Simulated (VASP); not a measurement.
# LuSb (Fm-3m) in VASP: a series of runs, part 2 of 2

VASP 6.6.1. Earlier steps stand in the parts before.

**5. Single point, r2SCAN**

This run uses another cell than the first one, of 28.04 Å³/atom.

POSCAR

```
LuSb
1.0
    0.0000000000      3.0381931723      3.0381931723
    3.0381931723      0.0000000000      3.0381931723
    3.0381931723      3.0381931723      0.0000000000
Lu Sb
1 1
Direct
    0.0000000000      0.0000000000      0.0000000000
    0.5000000000      0.5000000000      0.5000000000
```

INCAR.step1

```
SYSTEM = LuSb
  PREC = Accurate
  ENCUT = 660
  ISMEAR = -1
  SIGMA = 0.1
  LREAL = .False.
  LASPH = .True.
  NELM = 120
  NBANDS = 22
  GGA = PE
  ALGO = Normal
  EDIFF = 1E-5
  LWAVE = .True.
  LCHARG = .False.
  GGA_COMPAT = .False.
```

INCAR.step2

```
SYSTEM = LuSb
  PREC = Accurate
  ENCUT = 660
  EDIFF = 1E-6
  ISMEAR = -1
  SIGMA = 0.1
  LREAL = .False.
  LASPH = .True.
  NELM = 120
  ALGO = Normal
  ISIF = 2
  LWAVE = .False.
  LCHARG = .False.
  METAGGA = R2SCAN
  LMIXTAU = .True.
  NBANDS = 22
  ISTART = 1
  GGA_COMPAT = .False.
```

KPOINTS

```
Automatic mesh
0
Gamma
  5 5 5
  0 0 0
```

The run is started by

```
$ cat potpaw_PBE.64/Lu/POTCAR potpaw_PBE.64/Sb/POTCAR > POTCAR
$ cp INCAR.step1 INCAR
$ mpirun -np 1 vasp_std > vasp.out
$ cp INCAR.step2 INCAR
$ mpirun -np 1 vasp_std > vasp.out
```

Wall time 42 s (1 thread of AMD EPYC 9R45 (Zen 5), shared host); peak memory 0.2 GiB.

Results (log left out):

* Free energy: -66.1848 eV
* Pressure: 0.4 GPa
* Band gap on the k mesh: zero (bands 15 and 16 overlap by 0.93 eV)

Levels at points of the mesh, in eV from the Fermi level:
| k point | band 11 | band 12 | band 13 | band 14 | band 15 | band 16 | band 17 | band 18 | band 19 | band 20 |
| --- | --- | --- | --- | --- | --- | --- | --- | --- | --- | --- |
| (0.00, 0.00, 0.00) | -5.41 | -5.41 | 0.90 | 0.90 | 0.90 | 1.58 | 1.58 | 1.58 | 2.21 | 2.21 |

Caveat: the PAW data sets were made with another functional, which shifts forces and pressure a little; spin-orbit coupling is left out, which moves the levels of the heavy elements.

**6. Relaxation of cell and atoms, r2SCAN**

This run uses another cell than the first one, of 28.09 Å³/atom.

POSCAR

```
LuSb
1.0
    0.0000000000      3.0400000000      3.0400000000
    3.0400000000      0.0000000000      3.0400000000
    3.0400000000      3.0400000000      0.0000000000
Lu Sb
1 1
Direct
    0.0000000000      0.0000000000      0.0000000000
    0.5000000000      0.5000000000      0.5000000000
```

INCAR.step1

```
SYSTEM = LuSb
PREC     = Accurate       ! precision mode
ENCUT    = 660            ! plane-wave cutoff, eV
ISMEAR   = -1             ! smearing method
SIGMA    = 0.1            ! smearing width, eV
LREAL    = .False.        ! projectors in reciprocal space
LASPH    = .True.         ! aspherical terms in the spheres
NELM     = 120            ! most SCF steps
GGA      = PE             ! functional
ALGO     = Normal         ! electronic algorithm
EDIFF    = 1E-5           ! SCF threshold, eV
LWAVE    = .True.         ! write WAVECAR
LCHARG   = .False.        ! write CHGCAR
GGA_COMPAT= .False.      
IBRION   = 2              ! ionic algorithm
ISIF     = 3              ! what is computed and relaxed
EDIFFG   = -0.005         ! ionic threshold
NELMIN   = 4            
NSW      = 100            ! ionic steps
```

INCAR.step2

```
SYSTEM = LuSb
PREC     = Accurate       ! precision mode
ENCUT    = 660            ! plane-wave cutoff, eV
EDIFF    = 1E-7           ! SCF threshold, eV
ISMEAR   = -1             ! smearing method
SIGMA    = 0.1            ! smearing width, eV
LREAL    = .False.        ! projectors in reciprocal space
LASPH    = .True.         ! aspherical terms in the spheres
NELM     = 120            ! most SCF steps
ALGO     = Normal         ! electronic algorithm
ISIF     = 3              ! what is computed and relaxed
LWAVE    = .False.        ! write WAVECAR
LCHARG   = .False.        ! write CHGCAR
METAGGA  = R2SCAN         ! meta-GGA
LMIXTAU  = .True.       
IBRION   = 2              ! ionic algorithm
NSW      = 80             ! ionic steps
EDIFFG   = -0.03          ! ionic threshold
ISTART   = 1            
GGA_COMPAT= .False.      
NELMIN   = 4
```

KPOINTS is that of step 5.

Potentials or basis: VASP PAW PBE potentials, release 64 (Lu, Sb).

The run is started by

```
$ cat potpaw_PBE.64/Lu/POTCAR potpaw_PBE.64/Sb/POTCAR > POTCAR
$ cp INCAR.step1 INCAR
$ mpirun -np 1 vasp_std > vasp.out
$ cp INCAR.step2 INCAR
$ mpirun -np 1 vasp_std > vasp.out
```

It took 2.5 min on 1 thread of AMD EPYC 9R45 (Zen 5), shared host; peak memory 0.22 GiB.

The run converged. Its results:

```
Free energy                           : -66.1853 eV
Relaxed volume                        : 28.24 Å³/atom
Relaxed cell                          : a = 4.306 Å, b = 4.306 Å, c = 4.306 Å, α = 60.00°, β = 60.00°, γ = 60.00°
Space group after relaxing (to 0.1 Å) : Fm-3m (No. 225)
Energy gained by relaxing             : 0.1 meV/atom
Ionic steps                           : 3
Pressure after relaxing               : -0.1 GPa
Band gap on the k mesh                : zero (bands 15 and 16 overlap by 0.90 eV)
```

The path:
```
step  energy change (eV)  largest force (eV/Å)  pressure (GPa)  volume (Å³)
   1              0.0000                0.0000            0.28        56.19
   2             -0.0002                0.0000           -0.23        56.59
   3             -0.0003                0.0000           -0.09        56.47
```

Final structure:
```
CELL_PARAMETERS angstrom
0.00000 3.04508 3.04508
3.04508 0.00000 3.04508
3.04508 3.04508 0.00000
ATOMIC_POSITIONS crystal
Lu 0.00000 0.00000 0.00000
Sb 0.50000 0.50000 0.50000
```

Levels at points of the mesh, in eV from the Fermi level:
| k point | band 12 | band 13 | band 14 | band 15 | band 16 | band 17 | band 18 | band 19 |
| --- | --- | --- | --- | --- | --- | --- | --- | --- |
| (0.00, 0.00, 0.00) | -5.45 | 0.88 | 0.88 | 0.88 | 1.57 | 1.57 | 1.57 | 2.19 |

Caveat: the PAW data sets were made with another functional, which shifts forces and pressure a little; spin-orbit coupling is left out, which moves the levels of the heavy elements.

**7. Overview**

| task | cell | gap on the mesh (eV) | pressure (GPa) |
| --- | --- | --- | --- |
| single point | a = 3.931 Å, angles 60.0°, 2 atoms | none | 30.6 |
| single point | a = 4.017 Å, angles 60.0°, 2 atoms | none | 20.6 |
| single point | a = 4.130 Å, angles 60.0°, 2 atoms | none | 10.4 |
| single point | a = 4.297 Å, angles 60.0°, 2 atoms | none | 0.4 |
| relaxation of cell and atoms | relaxed from a = 4.299 Å, angles 60.0°, 2 atoms | none | -0.1 |

Alike in all rows: level r2SCAN; potentials or basis VASP PAW PBE potentials, release 64 (Lu, Sb); no spin polarisation; k mesh 5 × 5 × 5; cutoff (eV) 660; smearing fermi-dirac 0.1 eV.

Caveats: some runs use coarse meshes; the PAW data sets were made with another functional, which shifts forces and pressure a little; spin-orbit coupling is left out, which moves the levels of the heavy elements.

Absolute energies hang on the potentials; compare differences alone.
